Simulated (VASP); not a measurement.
Computed with rev-vdW-DF2, VASP's PBE PAW potentials (set 64) (plane waves; VASP).

A VASP calculation is set up with these files.

### KPOINTS
```
kpoints
0
gamma
  11 11 11
0 0 0
```

### POSCAR
```
HgSe
1.0
  0.0000000000   3.1094582820   3.1094582820
  3.1094582820   0.0000000000   3.1094582820
  3.1094582820   3.1094582820   0.0000000000
Hg Se
1 1
direct
  0.0000000000   0.0000000000   0.0000000000
  0.2500000000   0.2500000000   0.2500000000
```

### INCAR
```
# general
SYSTEM  =HgSe
PREC    =Accurate
ENCUT   =520   # plane-wave cut-off (eV)
LREAL   =F
LASPH   =T   # aspherical one-centre terms

# electronic loop
EDIFF   =1E-7   # SCF stop (eV)
NELM    =100   # most electronic steps
ALGO    =Normal   # blocked Davidson
LMAXMIX =6

# smearing
ISMEAR  =-5

# functional
GGA     =MK
LUSE_VDW=T
AGGAC   =0.0
PARAM1  =0.1234568
PARAM2  =0.7114
ZAB_VDW =-1.8867

# ions
ISIF    =2   # forces and stress, cell fixed

# output
LWAVE   =F
LCHARG  =T
LORBIT  =11   # lm-projected
NEDOS   =601   # DOS grid
```

POTCAR, in this order: Hg Se (PBE.64 set). Program: vasp_std.

Output

**OSZICAR**
```
       N       E                     dE             d eps       ncg     rms          rms(c)
DAV:   1     0.118772323617E+03    0.11877E+03   -0.85583E+03  1456   0.123E+03
DAV:   2     0.472771878368E+01   -0.11404E+03   -0.10808E+03  1601   0.279E+02
DAV:   3    -0.497640218651E+00   -0.52254E+01   -0.51941E+01  1716   0.613E+01
DAV:   4    -0.529138266081E+00   -0.31498E-01   -0.31492E-01  1546   0.487E+00
DAV:   5    -0.529310036755E+00   -0.17177E-03   -0.17176E-03  1756   0.347E-01    0.694E+00
DAV:   6    -0.229920122728E+00    0.29939E+00   -0.64279E-01  2100   0.121E+01    0.550E+00
DAV:   7    -0.221501344395E+00    0.84188E-02   -0.11843E-01  1546   0.285E+00    0.258E+00
DAV:   8    -0.220231527328E+00    0.12698E-02   -0.13761E-02  1526   0.169E+00    0.190E-01
DAV:   9    -0.220014918772E+00    0.21661E-03   -0.20736E-03  1706   0.709E-01    0.691E-02
DAV:  10    -0.220001652689E+00    0.13266E-04   -0.18613E-04  1531   0.201E-01    0.304E-02
DAV:  11    -0.220009868341E+00   -0.82157E-05   -0.34092E-05  1616   0.687E-02    0.873E-03
DAV:  12    -0.220008603192E+00    0.12651E-05   -0.71308E-06  1638   0.379E-02    0.360E-03
DAV:  13    -0.220008564617E+00    0.38574E-07   -0.58703E-07  1546   0.609E-03
   1 F= -.22000856E+00 E0= -.22000856E+00  d E =0.000000E+00
```

File OUTCAR:
```
------------------------ aborting loop because EDIFF is reached ----------------------------------------
  FORCE on cell =-STRESS in cart. coord.  units (eV):
  Direction    XX          YY          ZZ          XY          YZ          ZX
  --------------------------------------------------------------------------------------
  Total       -0.0047860     -0.0047860     -0.0047860      0.0000000     -0.0000000     -0.0000000
  in kB       -0.1275253     -0.1275253     -0.1275253      0.0000000     -0.0000000     -0.0000000
  external PRESSURE =      -0.1275253 kB  Pullay stress =       0.0000000 kB
  volume of cell :       60.13
      direct lattice vectors                 reciprocal lattice vectors
     0.000000000  3.109458282  3.109458282    -0.160799713  0.160799713  0.160799713
     3.109458282  0.000000000  3.109458282     0.160799713 -0.160799713  0.160799713
     3.109458282  3.109458282  0.000000000     0.160799713  0.160799713 -0.160799713
  FREE ENERGIE OF THE ION-ELECTRON SYSTEM (eV)
  ---------------------------------------------------
  free  energy   TOTEN  =        -0.2200085646 eV

  energy  without entropy=       -0.2200085646  energy(sigma->0) =       -0.22000856

 total charge

# of ion       s       p       d       tot
------------------------------------------
    1        0.707   0.363   9.385  10.455
    2        1.473   2.269   0.029   3.771
--------------------------------------------------
tot          2.180   2.632   9.414  14.226
```
(Selected blocks of OUTCAR.)

File OUTCAR:
```
 val. band max:        1.0109484174   @ k =   0.0000   0.0000   0.0000

 cond. band min:       1.0109484728   @ k =   0.0000   0.0000   0.0000


 Fermi energy:         1.0108569109

 k-point     1 :       0.0000    0.0000    0.0000
  band No.  band energies     occupation
      1     -12.0312      2.00000
      2      -5.7800      2.00000
      3      -5.7800      2.00000
      4      -5.7800      2.00000
      5      -5.1511      2.00000
      6      -5.1511      2.00000
      7      -0.1391      2.00000
      8       1.0109      2.00000
      9       1.0109      2.00000
     10       1.0109      0.00000
     11       6.5349      0.00000
     12       6.5349      0.00000
     13       6.5349      0.00000

 k-point     2 :       0.0909    0.0000    0.0000
  band No.  band energies     occupation
      1     -12.0003      2.00000
      2      -5.7658      2.00000
      3      -5.7655      2.00000
      4      -5.7655      2.00000
      5      -5.1524      2.00000
      6      -5.1524      2.00000
      7      -0.6007      2.00000
      8       0.9349      2.00000
      9       0.9349      2.00000
     10       1.3458      0.00000
     11       6.2652      0.00000
     12       6.6447      0.00000
     13       6.6447      0.00000

 k-point     3 :       0.1818    0.0000    0.0000
  band No.  band energies     occupation
      1     -11.9161      2.00000
      2      -5.7283      2.00000
      3      -5.7283      2.00000
      4      -5.7088      2.00000
      5      -5.1529      2.00000
      6      -5.1529      2.00000
      7      -1.4489      2.00000
      8       0.7405      2.00000
      9       0.7405      2.00000
     10       1.7783      0.00000
     11       6.0643      0.00000
     12       6.8995      0.00000
     13       6.8995      0.00000

 k-point     4 :       0.2727    0.0000    0.0000
  band No.  band energies     occupation
      1     -11.8028      2.00000
      2      -5.6844      2.00000
      3      -5.6844      2.00000
...
```

For a metal the tetrahedron method with Blöchl corrections gives inexact stress and forces. Unless said otherwise, spin-orbit coupling is left out, though it shifts the bands of the heavy elements here.

The compound is HgSe in the zinc blende structure. It was relaxed first, which changed the volume by +7 %.
